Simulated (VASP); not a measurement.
Ta2Rh, 3 atoms in the cell. Symmetry: P4/mmm, No. 123, tetragonal system. The conventional cell has a = 4.033 Å, b = 4.033 Å, c = 2.657 Å, α = 90.00°, β = 90.00°, γ = 90.00°. Around Ta (site symmetry mmm) lie 4 Rh at 2.41 Å and 2 Ta at 2.66 Å. Around Rh (site symmetry 4/mmm) lie 8 Ta at 2.41 Å and 2 Rh at 2.66 Å. The cell was built by a generator and needn't be a form met in nature.

```yaml
Program: VASP 6.6.1
Task: single point
Functional: PBE
Potentials_or_basis: VASP PAW PBE potentials, release 64 (Ta_pv, Rh_pv)
Cutoff: 520 eV
k_mesh: 7 × 7 × 10
Occupations: fermi-dirac, width 0.05 eV
Spin: no spin polarisation
Further_INCAR_settings: ALGO = Normal; EDIFF = 1e-07; NBANDS = 26
```

Potentials or basis: VASP PAW PBE potentials, release 64 (Ta_pv, Rh_pv).

Launch:

```sh
$ cat potpaw_PBE.64/Ta_pv/POTCAR potpaw_PBE.64/Rh_pv/POTCAR > POTCAR
$ mpirun -np 1 vasp_std > vasp.out
```

Hardware: 1 thread of Intel(R) Xeon(R) Platinum 8259CL CPU @ 2.50GHz (Skylake/Cascade Lake), with other jobs on the host.

Question: Estimate the wall time of this run.

Answer: Wall time 62 s on 1 thread of Intel(R) Xeon(R) Platinum 8259CL CPU @ 2.50GHz (Skylake/Cascade Lake) (shared host), peak memory 0.19 GiB. Counts: scf iterations 14, k points 60.
